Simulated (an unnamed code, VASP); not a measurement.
# Ga4Sb3As (random alloy of the zinc-blende GaAs-GaSb line, x = 0.75) in two plane-wave programs, part 2 of 2

One calculation is typed for both programs; each brings its own data sets. How far apart do they land? Of the first pair: The structure shown is the start of the unnamed-code relaxation below; VASP solves that cell, so the two are compared at the walk's first step.

VASP 6.6.1 and the unnamed code.

So far: The structure; the unnamed code: relaxation, PBE.

### 3. VASP: single point, PBE, start cell, pair 1

Level of this step: PBE; plane waves and PAW (Ga_d, As, Sb) (VASP).

The same cell, functional, mesh and smearing now go to VASP, with its own data sets.

Lines of VASP's logs that name or quote its potential files are left out.

File INCAR:

```
SYSTEM = Ga4Sb3As
PREC = Accurate
ENCUT = 400
EDIFF = 1E-06
NELM = 120
ISMEAR = 0
SIGMA = 0.05
LREAL = Auto
ALGO = Normal
GGA = PE
NBANDS = 336
LORBIT = 11
LWAVE = .FALSE.
LCHARG = .FALSE.
ISIF = 2
LASPH = .TRUE.
GGA_COMPAT = .FALSE.
EFERMI = MIDGAP
NCORE = 2
```

File POSCAR:

```
Ga4Sb3As
1.0
   12.1900000000      0.0000000000      0.0000000000
    0.0000000000     12.1900000000      0.0000000000
    0.0000000000      0.0000000000     12.1900000000
Ga As Sb
32 8 24
Direct
    0.0026661198      0.9989991797      0.9991304348
    0.0028630025      0.2487530763      0.2505168171
    0.2494667760      0.9993683347      0.2518621821
    0.2500738310      0.2509598031      0.9981870386
    0.0014766202      0.9988761280      0.4998031173
    0.9988679245      0.2493519278      0.7488679245
    0.2481706317      0.0003773585      0.7527235439
    0.2487694832      0.2527809680      0.5000820345
    0.0001968827      0.5010090238      0.0004922067
    0.9996636587      0.7509598031      0.2513781788
    0.2487612797      0.5020590648      0.2508367514
    0.2518621821      0.7524938474      0.0035931091
    0.0002625103      0.5014438064      0.5005168171
    0.0003773585      0.7512469237      0.7496390484
    0.2503281378      0.5001968827      0.7489007383
    0.2519688269      0.7503035275      0.4993765381
    0.4994421657      0.0000738310      0.9989827728
    0.5006562756      0.2509680066      0.2482034454
    0.7495570139      0.0000492207      0.2477522559
    0.7505824446      0.2478506973      0.9999425759
    0.4999589828      0.9987284660      0.5020918786
    0.5026661198      0.2505496308      0.7480311731
    0.7479819524      0.0009023790      0.7512961444
    0.7513207547      0.2500820345      0.4996882691
    0.5008695652      0.5002296965      0.0001312551
    0.4994913864      0.7460131255      0.2516981132
    0.7497785070      0.4998031173      0.2500328138
    0.7504101723      0.7495077933      0.0008121411
    0.5035931091      0.4968908942      0.4989417555
    0.5000738310      0.7496308450      0.7521821165
    0.7479081214      0.5005086136      0.7508285480
    0.7509187859      0.7503937654      0.5004593929
    0.1232403610      0.1264232978      0.1212223134
    0.3768826907      0.3764807219      0.1258162428
    0.1234618540      0.1245611157      0.6258736669
    0.3762182116      0.1246923708      0.8735438884
    0.1265299426      0.8754716981      0.3764479081
    0.3756193601      0.6252009844      0.8768498769
    0.6260131255      0.6253814602      0.1261197703
    0.6285890074      0.8757178015      0.3748400328
    0.1245939295      0.3773995078      0.3716160788
    0.3731993437      0.1247169811      0.3735602953
    0.1236095160      0.3738966366      0.8749794914
    0.3739540607      0.3753076292      0.6284495488
    0.1244216571      0.6231337162      0.1244298605
    0.3745118950      0.6257998359      0.3748810500
    0.3727071370      0.8726333060      0.1241673503
    0.1216817063      0.6245036916      0.6263576702
    0.1246677605      0.8753076292      0.8756685808
    0.3739540607      0.8756931911      0.6251271534
    0.6261525841      0.1242739951      0.1270139459
    0.6252830189      0.3762182116      0.3734372436
    0.8755209188      0.1263904840      0.3735931091
    0.8723461854      0.3768416735      0.1256685808
    0.6282280558      0.1219524200      0.6270303527
    0.6264232978      0.3747005742      0.8740114848
    0.8739786710      0.1258490566      0.8731173093
    0.8748318294      0.3764315012      0.6262264151
    0.8731583265      0.6241509434      0.3733634126
    0.8747087777      0.8766201805      0.1253486464
    0.6264807219      0.6291468417      0.6245939295
    0.6245283019      0.8761197703      0.8744790812
    0.8771205906      0.6248236259      0.8739868745
    0.8748810500      0.8768990976      0.6256111567
```

File KPOINTS:

```
Automatic mesh
0
Gamma
1 1 1
0 0 0
```

Potentials, in the order of the species: Ga_d, As and Sb (PBE family, release 64).

The run is started by

```sh
$ mpirun -np 8 vasp_gam
```

Numbers of over 12 decimals in the logs are rounded to 6 here.

The program printed:

```text
[banner, memory and clock lines left out]
running    8 mpi-ranks, on    1 nodes
[...]
LDA part: xc-table for (Slater+PW92), standard interpolation
 POSCAR, INCAR and KPOINTS ok, starting setup
[...]
entering main loop
       N       E                     dE             d eps       ncg     rms          rms(c)
DAV:   1     0.795532821259E+04    0.79553E+04   -0.20521E+05   720   0.222E+03
DAV:   2     0.192395657888E+04   -0.60314E+04   -0.58726E+04   688   0.624E+02
DAV:   3     0.441070202189E+02   -0.18798E+04   -0.17610E+04   824   0.216E+02
DAV:   4    -0.218838405092E+03   -0.26295E+03   -0.24871E+03   808   0.769E+01
[...]
DAV:  16    -0.233861552594E+03   -0.36824E-05   -0.25997E-05   776   0.216E-02    0.523E-03
DAV:  17    -0.233861554541E+03   -0.19470E-05   -0.33892E-06   536   0.126E-02    0.330E-03
DAV:  18    -0.233861555302E+03   -0.76157E-06   -0.10906E-06   400   0.600E-03
   1 F= -.23386156E+03 E0= -.23382546E+03  d E =-.721834E-01
```

From OUTCAR (step 3):

```text
  Total       18.6637659     18.4002971     18.3325504      1.3633166      2.0682293     -1.1928336
  in kB       16.5081629     16.2751238     16.2152016      1.2058580      1.8293557     -1.0550653
  external PRESSURE =      16.3328294 kB  Pullay stress =       0.0000000 kB

 POSITION                                       TOTAL-FORCE (eV/Angst)
 -----------------------------------------------------------------------------------
      0.03250     12.17780     12.17940         0.153423      0.724060      0.579010
      0.03490      3.03230      3.05380         0.267541     -0.403466     -0.824597
      3.04100     12.18230      3.07020        -1.105801     -0.050276     -0.280069
      3.04840      3.05920     12.16790         0.695742     -0.598108      0.660265
      0.01800     12.17630      6.09260         0.923247      0.141519     -0.047941
     12.17620      3.03960      9.12870         0.593765     -0.473707     -0.488610
      3.02520      0.00460      9.17570         0.225113      1.030772     -0.192182
      3.03250      3.08140      6.09600        -0.449203     -0.650399      0.453651
      0.00240      6.10730      0.00600        -0.094850     -0.267794     -0.057818
     12.18590      9.15420      3.06430         0.576069      0.432855      0.416450
      3.03240      6.12010      3.05770         0.794897     -0.600275     -0.638467
      3.07020      9.17290      0.04380         0.106710     -0.961957     -0.909052
      0.00320      6.11260      6.10130        -0.147296     -0.169954     -0.143099
      0.00460      9.15770      9.13810        -0.072920      0.022385      0.063987
[...]
-----------------------------------------------------------------------------------
    total drift:                               -0.057871     -0.003990     -0.026309

  FREE ENERGIE OF THE ION-ELECTRON SYSTEM (eV)
  ---------------------------------------------------
  free  energy   TOTEN  =      -233.8615553024 eV

  energy  without entropy=     -233.7893718960  energy(sigma->0) =     -233.82546360

[... 2 further parts left out ...]
```

The run ends at a pressure of 1.63 GPa, with forces up to 1.3 eV/Å.

### 4. Comparison

Known differences besides the potentials themselves: the data sets hold 896 valence electrons in the unnamed code (on its default PAW (the set named soft_2) files) and 576 in VASP; the cutoff is 420 eV in the unnamed code and 400 eV in VASP (PREC = Accurate, projectors in real space). Total energies have different zeros and are not compared.

Forces on 10 of the 64 atoms, those with the largest forces and the largest differences (eV/Å; atoms numbered as in POSCAR):

| atom | unnamed code x, y, z | VASP x, y, z |
| --- | --- | --- |
| Ga3 | -1.103, -0.051, -0.275 | -1.106, -0.050, -0.280 |
| Ga4 | 0.692, -0.594, 0.654 | 0.696, -0.598, 0.660 |
| Ga7 | 0.222, 1.028, -0.190 | 0.225, 1.031, -0.192 |
| Ga11 | 0.789, -0.597, -0.636 | 0.795, -0.600, -0.638 |
| Ga12 | 0.109, -0.956, -0.904 | 0.107, -0.962, -0.909 |
| Ga15 | 0.301, 0.608, 0.845 | 0.301, 0.611, 0.851 |
| Ga26 | 1.248, 0.354, -0.227 | 1.253, 0.357, -0.228 |
| As35 | 0.080, 0.115, -0.083 | 0.100, 0.118, -0.094 |
| As36 | -0.076, 0.157, 0.053 | -0.087, 0.160, 0.069 |
| As39 | -0.101, -0.009, -0.077 | -0.111, -0.014, -0.089 |

The forces differ by 4.2 meV/Å r.m.s., which is 1.1 % of the r.m.s. force of 0.390 eV/Å (both taken over all components).

### 5. The unnamed code: relaxation, PBE

This run makes the geometry at which the two programs are then compared. The cell compared in this pair holds 1853.20 Å³, against 1811.39 Å³ for the pair before.

The structure compared here is the end of the unnamed-code relaxation.

This is the run of step 2 again, met here at its other cell.

### 6. VASP: single point, PBE, relaxed cell, pair 2

The same cell, functional, mesh and smearing now go to VASP, with its own data sets.

Changes to INCAR since step 3:

```diff
@@ -2,3 +2,3 @@
 PREC = Accurate
-ENCUT = 400
+ENCUT = 500
 EDIFF = 1E-06
```

File POSCAR:

```
Ga4Sb3As
1.0
   12.2877240000      0.0635000000     -0.0732500000
    0.0635000000     12.3011380000      0.0678140000
   -0.0732500000      0.0678140000     12.2615860000
Ga As Sb
32 8 24
Direct
    0.0085900000      0.0039900000      0.0095800000
    0.0071800000      0.2412000000      0.2437100000
    0.2402100000      0.9982900000      0.2498000000
    0.2568700000      0.2441300000      0.0078400000
    0.0136300000      0.0002600000      0.5009500000
    0.0100100000      0.2434400000      0.7442200000
    0.2529500000      0.0113900000      0.7506200000
    0.2466000000      0.2421900000      0.5080100000
    0.0025300000      0.4980100000      0.0010800000
    0.0093100000      0.7567000000      0.2574200000
    0.2599300000      0.4905500000      0.2446200000
    0.2587800000      0.7439200000      0.9948200000
    0.0022800000      0.4995300000      0.4985000000
    0.0008900000      0.7508600000      0.7527800000
    0.2575000000      0.5066500000      0.7591500000
    0.2457400000      0.7570000000      0.4928600000
    0.4921200000      0.0059700000      0.9945800000
    0.4920000000      0.2559500000      0.2445600000
    0.7441500000      0.9934700000      0.2568400000
    0.7512200000      0.2486500000      0.0005100000
    0.5065500000      0.9912100000      0.4927800000
    0.4941600000      0.2411700000      0.7594000000
    0.7518600000      0.9971800000      0.7526400000
    0.7505000000      0.2489000000      0.4990700000
    0.4946400000      0.5049000000      0.0084500000
    0.5119700000      0.7504600000      0.2493200000
    0.7449500000      0.5075700000      0.2438300000
    0.7436600000      0.7438300000      0.0094900000
    0.4990200000      0.4980200000      0.5018300000
    0.4920300000      0.7436300000      0.7572500000
    0.7499700000      0.4967500000      0.7510300000
    0.7451900000      0.7561300000      0.4953700000
    0.1284500000      0.1255500000      0.1244800000
    0.3739100000      0.3755800000      0.1203700000
    0.1269600000      0.1241300000      0.6241200000
    0.3694300000      0.1284400000      0.8766100000
    0.1247900000      0.8808700000      0.3739600000
    0.3763700000      0.6242900000      0.8785100000
    0.6202200000      0.6269300000      0.1249400000
    0.6239600000      0.8739100000      0.3715000000
    0.1266700000      0.3721600000      0.3712000000
    0.3711600000      0.1239700000      0.3729900000
    0.1298500000      0.3733500000      0.8757900000
    0.3718000000      0.3750400000      0.6286600000
    0.1284000000      0.6267500000      0.1244500000
    0.3755100000      0.6283200000      0.3697000000
    0.3737000000      0.8760400000      0.1240100000
    0.1261100000      0.6282800000      0.6239300000
    0.1279400000      0.8800800000      0.8749800000
    0.3733200000      0.8779800000      0.6232900000
    0.6201800000      0.1265000000      0.1240200000
    0.6218000000      0.3783800000      0.3702700000
    0.8765200000      0.1227600000      0.3735200000
    0.8738400000      0.3764700000      0.1244800000
    0.6216800000      0.1237700000      0.6236400000
    0.6182000000      0.3771800000      0.8773000000
    0.8787800000      0.1258000000      0.8740300000
    0.8763100000      0.3743500000      0.6230900000
    0.8737300000      0.6303900000      0.3719500000
    0.8738400000      0.8762900000      0.1274100000
    0.6211800000      0.6282200000      0.6248800000
    0.6197500000      0.8745500000      0.8763100000
    0.8709100000      0.6268600000      0.8762200000
    0.8762000000      0.8789700000      0.6208400000
```

KPOINTS is that of step 3.

The run is started by

```sh
$ mpirun -np 8 vasp_gam
```

The program printed:

```text
[... set-up lines as in an earlier step ...]
 entering main loop
       N       E                     dE             d eps       ncg     rms          rms(c)
DAV:   1     0.852980937967E+04    0.85298E+04   -0.23416E+05   696   0.248E+03
DAV:   2     0.215989495087E+04   -0.63699E+04   -0.62020E+04   672   0.699E+02
DAV:   3     0.518000310250E+02   -0.21081E+04   -0.19985E+04   856   0.241E+02
DAV:   4    -0.218047346334E+03   -0.26985E+03   -0.25237E+03   792   0.802E+01
[...]
DAV:  16    -0.236228395821E+03   -0.86651E-05   -0.65802E-05   768   0.320E-02    0.691E-03
DAV:  17    -0.236228397208E+03   -0.13868E-05   -0.62695E-06   632   0.249E-02    0.324E-03
DAV:  18    -0.236228397784E+03   -0.57591E-06   -0.33193E-06   552   0.137E-02
   1 F= -.23622840E+03 E0= -.23622721E+03  d E =-.238457E-02
```

OUTCAR, selected parts (step 6):

```text
  Total        0.9669464      0.8593843      1.1026473     -0.0451157     -0.0690467      0.1917456
  in kB        0.8359688      0.7429765      0.9532883     -0.0390045     -0.0596940      0.1657727
  external PRESSURE =       0.8440778 kB  Pullay stress =       0.0000000 kB

 POSITION                                       TOTAL-FORCE (eV/Angst)
 -----------------------------------------------------------------------------------
      0.10510      0.05028      0.11711        -0.013710      0.002039     -0.009517
      0.08569      2.98402      3.00410        -0.012784      0.004047     -0.006740
      2.99673     12.31230      3.11305        -0.005195      0.003572     -0.007092
      3.17128      3.01992      0.09387        -0.008376      0.005242     -0.004128
      0.13080      0.03804      6.14146        -0.007779      0.007660     -0.007928
      0.08394      3.04569      9.14109        -0.008334      0.008960     -0.004534
      3.05392      0.20707      9.18604        -0.007479      0.002857     -0.005261
      3.00832      3.02932      6.22737        -0.007268      0.009825     -0.013033
      0.06263      6.12632      0.04683        -0.009739      0.007380     -0.012454
      0.14359      9.32632      3.20701        -0.009379      0.004348     -0.013370
      3.20718      6.06742      3.01366        -0.013929      0.006904     -0.005492
      3.15419      9.23496     12.22956        -0.018274      0.008689     -0.006890
      0.02322      6.17874      6.14611        -0.010728      0.003836     -0.013449
      0.00347      9.28754      9.28113        -0.013218      0.007527     -0.008998
[...]
-----------------------------------------------------------------------------------
    total drift:                                0.042504     -0.001836     -0.014288

  FREE ENERGIE OF THE ION-ELECTRON SYSTEM (eV)
  ---------------------------------------------------
  free  energy   TOTEN  =      -236.2283977838 eV

  energy  without entropy=     -236.2260132179  energy(sigma->0) =     -236.22720550

[... 1 part as in an earlier step ...]

[... 1 further part left out ...]
```

The run ends at a pressure of 0.08 GPa, with forces up to 0.024 eV/Å.

### 7. Side by side

What differs besides the data sets and the points named for the pairs above, as far as they apply: the data sets hold 896 valence electrons in the unnamed code (on its default PAW (the set named soft_2) files) and 576 in VASP; the cutoff is 420 eV in the unnamed code and 500 eV in VASP (PREC = Accurate, projectors in real space). Total energies have different zeros and are not compared.

Both answers:

| quantity | unnamed code | VASP | difference |
| --- | --- | --- | --- |
| pressure (GPa) | 0.01 | 0.08 | -0.08 |
| gap on the k mesh (eV) | 0.186 | 0.183 | +0.002 |

The largest component of a force difference here is 9 meV/Å. A gap on the mesh is an upper bound, since the band edges may lie between its points.

### 8. Summary of results

```
r.m.s. force difference (single point, PBE, start cell, pair 1)           : 1.1 % of the r.m.s. force
difference in gap on the k mesh (single point, PBE, relaxed cell, pair 2) : 0.0022 eV
```

In words: The r.m.s. force difference is 1.1 % of the r.m.s. force (single point, PBE, start cell, pair 1), within the 3 % picked in this series as the mark of a large difference. The data sets hold unlike numbers of valence electrons (896 in the unnamed code and 576 in VASP), so part of the differences may come from the potentials. How closely two codes agree says nothing of how well the functional describes the real material.

[Lines on the potential files, build, host, timing and source positions are cut from VASP's logs without a mark.]

[Logs are printed without paths, hosts, clocks, repeated set-up lines and the standing remarks that a program may print on its own settings, such as how far it seeks lower states.]

[Hosts, paths, dates, database ids (printed as entryN), source tags and the programs' standing remarks are cut or masked in the printed files.]

[VASP runs that did not converge can be left out without a line of their own.]
